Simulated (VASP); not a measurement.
OSZICAR of a VASP run on Cr:

### OSZICAR
```
       N       E                     dE             d eps       ncg     rms           ort
SDA:   1    -0.126372418823E+02   -0.12637E+02    0.00000E+00    13   0.910E-01   0.000E+00
CGA:   2    -0.126811227943E+02   -0.43881E-01   -0.43936E-01    13   0.103E-01  -0.188E-03
CGA:   3    -0.126833559116E+02   -0.22331E-02   -0.22327E-02    13   0.101E-01  -0.455E-04
CGA:   4    -0.126849616394E+02   -0.16057E-02   -0.16161E-02    13   0.569E-02   0.156E-03
CGA:   5    -0.126873193561E+02   -0.23577E-02   -0.23098E-02    13   0.941E-02   0.265E-03
CGA:   6    -0.126895773806E+02   -0.22580E-02   -0.22581E-02    13   0.508E-02   0.105E-04
CGA:   7    -0.126905972326E+02   -0.10199E-02   -0.10197E-02    13   0.165E-02  -0.955E-06
CGA:   8    -0.126908888865E+02   -0.29165E-03   -0.29460E-03    13   0.380E-03   0.533E-04
CGA:   9    -0.126909615117E+02   -0.72625E-04   -0.73614E-04    13   0.101E-03   0.244E-04
CGA:  10    -0.126909874671E+02   -0.25955E-04   -0.26037E-04    13   0.388E-04  -0.448E-05
CGA:  11    -0.126909963406E+02   -0.88735E-05   -0.88622E-05    13   0.151E-04   0.888E-06
CGA:  12    -0.126910014883E+02   -0.51477E-05   -0.53664E-05    13   0.105E-04  -0.182E-05
SDA:  13    -0.126910031726E+02   -0.16843E-05   -0.61649E-05    13   0.274E-04  -0.104E-04
CGA:  14    -0.126910075973E+02   -0.44247E-05   -0.47573E-05    13   0.432E-05   0.306E-05
SDA:  15    -0.126910096667E+02   -0.20695E-05   -0.25534E-05    13   0.465E-05  -0.186E-05
SDA:  16    -0.126910102979E+02   -0.63117E-06   -0.78733E-06    13   0.853E-06   0.122E-05
SDA:  17    -0.126910115041E+02   -0.12061E-05   -0.12064E-05    13   0.248E-05  -0.670E-06
 trl  18    -0.126910114890E+02    0.15030E-07   -0.81249E-07    13   0.248E-05   0.113E-05
CGA:  19    -0.126910113795E+02    0.12458E-06   -0.81249E-07    13   0.332E-06   0.460E-06
   1 F= -.12691011E+02 E0= -.12691011E+02  d E =-.518876E-23  mag=     6.0000
```

Which electronic solver shows in the log?

It is steepest descent (the opening step of the all-band solvers) and then all-band conjugate gradients (ALGO = All or Conjugate). The INCAR had ALGO = All.

How was spin treated?

Collinear spin (ISPIN = 2): the summary line carries one mag value, 6.00 μB in the cell.

Can the final energy be trusted as converged?

The run converged. It stopped with EDIFF = 1E-6, NELM = 200 (TPSS meta-GGA, plane waves, VASP's PBE PAW potentials (set 64)).

The cell is a free atom in a box. The total moment is imposed (NUPDOWN = 6), which is that of chromium's known ground state, the 3d⁵4s¹ septet.
